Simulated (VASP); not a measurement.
```xyz
3
Lattice="2.1161 -3.6826 0.0000 2.1161 3.6826 0.0000 0.0000 0.0000 6.7694" Properties=species:S:1:pos:R:3 pbc="T T T"
Mg     0.0000     0.0000     0.0000
I      2.1161     1.2275     1.6382
I      2.1828    -1.2275     5.1312
```

The base run (VASP): PBE GGA, plane waves, VASP's PBE PAW potentials (set 64). Numerical set-up: 400 eV cut-off, 6×6×3 Γ-centred mesh, Gaussian smearing of 0.050 eV, potentials Mg I.

One setting is varied; ΔE counts from the base run. The base run took about 20 core-seconds. The timings are rough (shared machines, no repeats); factors under 2 mean little.

Pressures at a finite cut-off, here 400 eV, hold a Pulay part, which this task's highest cut-off puts under 0.2 GPa.

```tsv
setting	cost over the base run	electronic steps	ΔE (meV/atom)	pressure (GPa)
KPOINTS 2×2×1 Monkhorst-Pack mesh	about 1/6	12	-102.0	-0.69
KPOINTS 5×5×2 Monkhorst-Pack mesh	within a factor of 2	12	0.7	0.37
base run	reference	12	0.0	0.35
KPOINTS 7×7×4 Monkhorst-Pack mesh	within a factor of 2	12	-0.3	0.34
KPOINTS 8×8×4 Monkhorst-Pack mesh	[?]	12	[?]	0.34
```

**Question.** Some entries are withheld; supply them.

**Answer.** 
- KPOINTS 8×8×4 Monkhorst-Pack mesh, cost over the base run: about 2 times
- KPOINTS 8×8×4 Monkhorst-Pack mesh, ΔE (meV/atom): -0.4

Left out are runs that failed, have no time on record or changed the cell.

The compound is MgI2 in the 1T layered structure. The cell was not relaxed at this level, it is distorted from the ideal structure.
